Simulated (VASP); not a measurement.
VASP runs on LiCl share one base input (PBEsol GGA, plane waves, VASP's PBE PAW potentials (set 64)) and change the settings named in each case.

File KPOINTS:
```
K-points
0
gamma
13 13 1
0 0 0
```

### POSCAR
```
LiCl
1
    3.5645430000     0.0000000000     0.0000000000
   -3.5645430000     3.5645430000     0.0000000000
    0.0000000000     0.0000000000    19.6264000000
Cl Li
4 4
Direct
  0.0000000000   0.5000000000   0.4352350000
  0.0000000000   0.0000000000   0.3057110000
  0.0000000000   0.5000000000   0.6942890000
  0.0000000000   0.0000000000   0.5647650000
  0.0000000000   0.0000000000   0.4352350000
  0.0000000000   0.5000000000   0.3057110000
  0.0000000000   0.0000000000   0.6942890000
  0.0000000000   0.5000000000   0.5647650000
```

**INCAR**
```
ISMEAR = -1   # Fermi-Dirac
LASPH = .True.   # aspherical one-centre terms
SIGMA = 0.05   # width (eV)
ENCUT = 400   # plane-wave cut-off (eV)
PREC = Accurate
ISIF = 2
ALGO = Normal   # blocked Davidson
LREAL = .False.   # projection in real space or not
NELM = 100   # most electronic steps
SYSTEM = LiCl
LWAVE = .False.
GGA = PS
EDIFF = 1E-6   # SCF stop (eV)
LCHARG = .False.
```

POTCAR, in this order: Cl Li_sv (PBE.64 set). Program: vasp_std.

| change | E(σ→0) (eV/atom) | −TS (eV) |
|---|---|---|
| base run | -3.8013 | 0.0000 |
| EDIFF = 1E-09, ENCUT = 560, KPOINTS 18×18×1 Γ-centred mesh | -3.7789 | 0.0000 |
| ENCUT = 240, ISMEAR = 1, SIGMA = 0.272, KPOINTS 1×1×1 Γ-centred mesh | -3.8698 | 0.0855 |
| EDIFF = 1E-04, ENCUT = 200, GGA removed, KPOINTS 4×4×1 Γ-centred mesh, POTCAR Cl Li_sv (LDA.64 set) | -6.0699 | 0.0000 |
| EDIFF = 1E-03, ENCUT = 240, ISMEAR = 1, SIGMA = 0.2, KPOINTS 6×6×1 Γ-centred mesh | -4.8751 | 0.0191 |
| EDIFF = 1E-03, KPOINTS 4×4×1 Γ-centred mesh | -3.7994 | 0.0000 |
| ENCUT = 200, ISMEAR = 1, SIGMA = 0.2, KPOINTS 2×2×1 Γ-centred mesh | -5.8429 | 0.0308 |
| AEXX = 0.2, AGGAC = 0.81, AGGAX = 0.72, ALDAC = 0.19, GGA = B3, HFRCUT = -1, ISYM = 3, LHFCALC = .TRUE., PRECFOCK = Fast, KPOINTS 3×3×1 Γ-centred mesh | -4.2023 | 0.0000 |
| AEXX = 0.25, GGA = PE, HFSCREEN = 0.2, ISYM = 3, LHFCALC = .TRUE., PRECFOCK = Fast, KPOINTS 2×2×1 Γ-centred mesh | (withheld) | (withheld) |

Question: Complete the blanks.

Answer: 
- AEXX = 0.25, GGA = PE, HFSCREEN = 0.2, ISYM = 3, LHFCALC = .TRUE., PRECFOCK = Fast, KPOINTS 2×2×1 Γ-centred mesh, E(σ→0) (eV/atom): -4.1496
- AEXX = 0.25, GGA = PE, HFSCREEN = 0.2, ISYM = 3, LHFCALC = .TRUE., PRECFOCK = Fast, KPOINTS 2×2×1 Γ-centred mesh, −TS (eV): 0.0000

Cut-offs of 200 and 240 eV are far too low for Li_sv, so the energies of those runs are artefacts. So are their non-zero −TS terms, since LiCl is a wide-gap insulator. Energies of different potentials or functionals have different zeros.  The cell holds a wide vacuum, so values per volume refer to the whole cell.

The cell is a four-layer slab of rocksalt LiCl with vacuum, its atoms held fixed.
